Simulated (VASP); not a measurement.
Computed with PBE GGA, VASP's PBE PAW potentials (set 64) (plane waves; VASP).

VASP input:

**POSCAR**
```
Mg3Sb2
1
    2.1093986115    -3.6535862881    -0.0000000000
    2.1093986115     3.6535862881     0.0000000000
   -0.0000000000     0.0000000000     6.5841481767
Mg Sb
3 2
Direct
  0.0000000000   0.0000000000   0.0000000000
  0.3333330000   0.6666670000   0.6294617544
  0.6666670000   0.3333330000   0.3705382456
  0.3333330000   0.6666670000   0.2134356540
  0.6666670000   0.3333330000   0.7865643460
```

KPOINTS:
```
Automatic
0
gamma
8 8 5
0 0 0
```

**INCAR**
```
! general
SYSTEM  = Mg3Sb2
PREC    = Accurate
ENCUT   = 500
LREAL   = .FALSE.
LASPH   = .TRUE.

! electronic loop
EDIFF   = 1E-6
NELM    = 100
ALGO    = Normal
LMAXMIX = 4

! smearing
ISMEAR  = 1
SIGMA   = 0.1

! functional
GGA     = PE

! ions
IBRION  = 2
NSW     = 40
ISIF    = 3
EDIFFG  = -0.02
PSTRESS = 200

! output
LWAVE   = .FALSE.
LCHARG  = .FALSE.
```

POTCAR, in this order: Mg Sb (PBE.64 set). Program: vasp_std.

Unless said otherwise, spin-orbit coupling is left out, though it shifts the bands of the heavy elements here.

**Question.** Estimate the energy per atom (σ→0), volume per atom, band gap (on the k-mesh).

**Answer.** 
```yaml
energy per atom (σ→0): -2.620 eV/atom
band gap (on the k-mesh): none (metal, semimetal or under 0.01 eV)
volume_per_atom: 20.35 Å^3/atom
```

OSZICAR:
```
...
DAV:   3    -0.130955154331E+02    0.44334E-04   -0.11687E-04  1196   0.613E-02    0.419E-03
DAV:   4    -0.130955160919E+02   -0.65878E-06   -0.85529E-06  1020   0.196E-02
   5 F= -.39621818E+00 E0= -.39617006E+00  d E =-.365116E-03
       N       E                     dE             d eps       ncg     rms          rms(c)
DAV:   1    -0.130989815852E+02   -0.34662E-02   -0.54038E-04   968   0.173E-01    0.851E-03
DAV:   2    -0.130989806648E+02    0.92035E-06   -0.13177E-05  1164   0.271E-02    0.496E-03
DAV:   3    -0.130989797005E+02    0.96431E-06   -0.14401E-06   616   0.770E-03
   6 F= -.39626897E+00 E0= -.39621795E+00  d E =-.507968E-04
```

The compound is Mg3Sb2 in the a-la2o3 structure. This run relaxes it under an external pressure of 20 GPa. Symmetry was kept, so distortions that lower it aren't found.
